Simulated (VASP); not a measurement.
Si3Br, 8 atoms in the cell. The cell holds a slab with vacuum, 8 atoms: a = 3.867 Å, b = 3.867 Å, c = 25.604 Å, α = 90.00°, β = 90.00°, γ = 120.00°. The cell was built by a generator and needn't be a form met in nature.

| Item | Value |
| --- | --- |
| Program | VASP 6.6.1 |
| Task | work function |
| Functional | PBE |
| Potentials or basis | VASP PAW PBE potentials, release 64 (Si, Br) |
| Cutoff | 520 eV |
| k mesh | 8 × 8 × 1 |
| Occupations | gaussian, width 0.03 eV |
| Spin | no spin polarisation |
| Dipole correction | yes |
| Further INCAR settings | ALGO = Normal; EDIFF = 1e-06 |

Potentials or basis: VASP PAW PBE potentials, release 64 (Si, Br).

The run is started by

```sh
$ cat potpaw_PBE.64/Si/POTCAR potpaw_PBE.64/Br/POTCAR > POTCAR
$ mpirun -np 2 vasp_std > vasp.out
```

Hardware: 2 MPI ranks on Intel(R) Xeon(R) Platinum 8488C (Sapphire Rapids), with other jobs on the host.

**Question.** How long does it take, and how much memory?

**Answer.** Wall time 87 s on 2 MPI ranks on Intel(R) Xeon(R) Platinum 8488C (Sapphire Rapids), with other jobs on the host, peak memory 0.4 GiB a rank. Counts: scf iterations 23, k points 10.
